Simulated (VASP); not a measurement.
```
AlB2
1.0
    1.49094    -2.58239     0.00000
    1.49094     2.58239     0.00000
    0.00000     0.00000     3.30198
Al B
1 2
Cartesian
  0.00000   0.00000   0.00000
  1.49094   0.86080   1.65099
  1.49094  -0.86080   1.65099
```

These are SCAN meta-GGA, VASP's PBE PAW potentials (set 64) (plane waves; VASP) values and carry that method's errors. Numerical set-up: 520 eV cut-off, 13×13×10 Γ-centred mesh, tetrahedra with Blöchl corrections, potentials Al B.

The cores are frozen, which limits the accuracy of field gradients.

Q: Give the principal components of the electric field gradient (V/Å²) and the asymmetry η at each nucleus.

A: 
| atom | Vxx | Vyy | Vzz | η |
|---|---|---|---|---|
| Al1 | -1.5 | -1.5 | 3.0 | 0.00 |
| B2 | -7.8 | -7.8 | 15.6 | 0.00 |
| B3 | -7.8 | -7.8 | 15.6 | 0.00 |

The compound is AlB2 in the AlB2 type structure. It was relaxed first.
